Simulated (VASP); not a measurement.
CaF2 (fluorite): the mBJ gap over mesh and path against the volume, with the cell scaled uniformly; LDA's own equilibrium is at 12.673 Å³/atom. VASP (PAW), 520 eV cut-off, 8×8×8 Γ-centred mesh, Gaussian smearing of 0.050 eV, potentials Ca_sv F. mBJ is a potential without an energy functional, so only the levels count. Fit the value as a straight line in ln V.

```json
[
 {"V (Å³/atom)": "11.532", "mBJ gap over mesh and path (eV)": "10.914"},
 {"V (Å³/atom)": "11.913", "mBJ gap over mesh and path (eV)": "10.794"},
 {"V (Å³/atom)": "12.293", "mBJ gap over mesh and path (eV)": "10.673"},
 {"V (Å³/atom)": "12.673", "mBJ gap over mesh and path (eV)": "10.549"},
 {"V (Å³/atom)": "13.053", "mBJ gap over mesh and path (eV)": "10.426"},
 {"V (Å³/atom)": "13.433", "mBJ gap over mesh and path (eV)": "10.302"}
]
```

**Question.** Fit the rows as the text says and predict the value at 11.152.

**Answer.** The slope against ln V is -4.01 eV, the volume deformation potential of this gap. The line misses the rows by up to 0.008 and gives 11.057 at 11.152. The run gave 11.037, -0.020 from the line.

Left out are failed runs and those whose mesh is unfit for this quantity.

The compound is CaF2 in the fluorite structure.
